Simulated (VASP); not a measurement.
VASP runs on AgO (space group Cccm) share one base input (PBEsol GGA, plane waves, VASP's PBE PAW potentials (set 64)) and change the settings named in each case.

POSCAR:
```
AgO
1
    2.3639220000    -2.3775580000     0.0000000000
    2.3639220000     2.3775580000     0.0000000000
    0.0000000000     0.0000000000     5.6539590000
Ag O
2 2
Direct
  0.5000000000   0.0000000000   0.5000000000
  0.0000000000   0.5000000000   0.0000000000
  0.0000000000   0.0000000000   0.2500000000
  0.0000000000   0.0000000000   0.7500000000
```

**INCAR**
```
# general
SYSTEM   =  AgO
PREC     =  Accurate
ENCUT    =  400
LREAL    =  .FALSE.
LASPH    =  .TRUE.

# electronic loop
EDIFF    =  1E-6
NELM     =  100
ALGO     =  Normal
LMAXMIX  =  4

# smearing
ISMEAR   =  -1
SIGMA    =  0.1

# functional
GGA      =  PS

# ions
ISIF     =  2

# output
LWAVE    =  .FALSE.
LCHARG   =  .FALSE.
```

### KPOINTS
```
K-points
0
Gamma
 9 9 6
```

POTCAR, in this order: Ag O (PBE.64 set). Program: vasp_std.

```
change                                                                                                                                      E(σ→0) (eV/atom)  pressure (GPa)  −TS (eV)
------------------------------------------------------------------------------------------------------------------------------------------  ----------------  --------------  --------
base run                                                                                                                                             -4.3328          -14.10   -0.0674
GGA removed, POTCAR Ag O (LDA.64 set)                                                                                                                -4.7590               ?         ?
GGA_COMPAT = .FALSE., LNONCOLLINEAR = .TRUE., LSORBIT = .TRUE., MAGMOM = 0.0 0.0 0.0 0.0 0.0 0.0 0.0 0.0 0.0 0.0 0.0 0.0, program vasp_ncl           -4.3490               ?   -0.0674
KPOINTS 6×6×4 Γ-centred mesh                                                                                                                         -4.3345          -14.12   -0.0601
```

Task: Fill in the missing entries.

Result: 
- GGA_COMPAT = .FALSE., LNONCOLLINEAR = .TRUE., LSORBIT = .TRUE., MAGMOM = 0.0 0.0 0.0 0.0 0.0 0.0 0.0 0.0 0.0 0.0 0.0 0.0, program vasp_ncl, pressure (GPa): -14.14
- GGA removed, POTCAR Ag O (LDA.64 set), pressure (GPa): -18.04
- GGA removed, POTCAR Ag O (LDA.64 set), −TS (eV): -0.0678

Energies of different potentials or functionals have different zeros.  At 400 eV the pressure can carry a Pulay error.

Left out are runs that ran out of time, are held back, or changed the cell or the kind of run, fixed moments of cells without a moment, rows past the twelfth, gaps on odd meshes, pressures of charged cells and columns that move by less than the noise.

The structure comes from a computed database's AgO entry (Cccm); how it stands against other phases isn't given here. The cell was not relaxed at this level, its lattice was scaled by up to 2.5 %.
